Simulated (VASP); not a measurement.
OSZICAR of a VASP run on LiH (space group Fm-3m):

### OSZICAR
```
       N       E                     dE             d eps       ncg     rms          rms(c)
DAV:   1    -0.273820595152E+01   -0.27382E+01   -0.11647E+03  1302   0.491E+02
DAV:   2    -0.670053152134E+01   -0.39623E+01   -0.39623E+01  1830   0.607E+01
DAV:   3    -0.675315167323E+01   -0.52620E-01   -0.52620E-01  1398   0.631E+00
DAV:   4    -0.675393176896E+01   -0.78010E-03   -0.78010E-03  1728   0.654E-01
DAV:   5    -0.675393645146E+01   -0.46825E-05   -0.46825E-05  1470   0.395E-02    0.283E+00
DAV:   6    -0.655907695752E+01    0.19486E+00   -0.18200E-01  1446   0.178E+00    0.139E+00
DAV:   7    -0.649541023149E+01    0.63667E-01   -0.21451E-01  1488   0.213E+00    0.202E-01
DAV:   8    -0.649643196390E+01   -0.10217E-02   -0.69573E-03  1374   0.726E-01    0.473E-02
DAV:   9    -0.649638338761E+01    0.48576E-04   -0.24304E-04  1782   0.775E-02    0.144E-02
DAV:  10    -0.649638237622E+01    0.10114E-05   -0.68789E-06  1410   0.245E-02    0.393E-03
DAV:  11    -0.649638263553E+01   -0.25931E-06   -0.43958E-07   816   0.678E-03
   1 F= -.64963826E+01 E0= -.64963826E+01  d E =-.254891E-14
```

Task: Which electronic solver shows in the log?

Result: It is blocked Davidson (ALGO = Normal, or the opening steps of other solvers). The INCAR had ALGO = Normal.

Task: Did the electronic self-consistency loop converge?

Result: Yes, the last energy change is below EDIFF. This doesn't show that the energy is converged with the plane-wave cutoff, which at 400 eV is low for a Li potential with the 1s electrons in the valence. The run had EDIFF = 1E-6, NELM = 100 (LDA (Ceperley-Alder, Perdew-Zunger), plane waves, VASP's LDA PAW potentials (set 64)).

The structure is a typed LiH crystal (Fm-3m). The cell was not relaxed at this level.
